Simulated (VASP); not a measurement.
These are PBE GGA, VASP's PBE PAW potentials (set 64) (plane waves; VASP 6.6.1) values and carry that method's errors.

Input for VASP

**INCAR**
```
LREAL=F   ! projection in real space or not
PREC=Accurate
ISMEAR=1
ISIF=2   ! forces and stress, cell fixed
LCHARG=F
ALGO=Normal
NELM=100
ENCUT=400
LMAXMIX=4
EDIFF=1E-6
LWAVE=F
SIGMA=0.1
GGA=PE   ! PBE
SYSTEM=NiAl
LASPH=T   ! aspherical one-centre terms
```

**KPOINTS**
```
Automatic mesh
0
Gamma
11 11 11
0 0 0
```

POSCAR:
```
NiAl
1.0
  2.8630900000   0.0000000000   0.0000000000
  0.0000000000   2.9671610000   0.0000000000
  0.0000000000   0.0000000000   2.9642270000
Al Ni
1 1
Direct
  0.5000000000   0.5000000000   0.5000000000
  0.0091040000   0.0000000000   0.0000000000
```

POTCAR, in this order: Al Ni (PBE.64 set). Program: vasp_std.

### Question
What will the output report for the number of irreducible k-points (NKPTS), number of bands (NBANDS), largest plane-wave count, number of space-group operations, FFT grid (NGX, NGY, NGZ)?

### Answer

| Quantity | Value |
|---|---|
| number of irreducible k-points (NKPTS) | 216 |
| number of bands (NBANDS) | 10 |
| largest plane-wave count | 466 |
| number of space-group operations | 4 |
| FFT grid (NGX, NGY, NGZ) | 20 × 20 × 20 |

The compound is NiAl in the CsCl type structure. The cell was not relaxed at this level, atoms are displaced from their ideal sites. The run is not spin-polarised, so no magnetic state was tried. The electron count is odd and the run is not spin-polarised, which forces a metal.
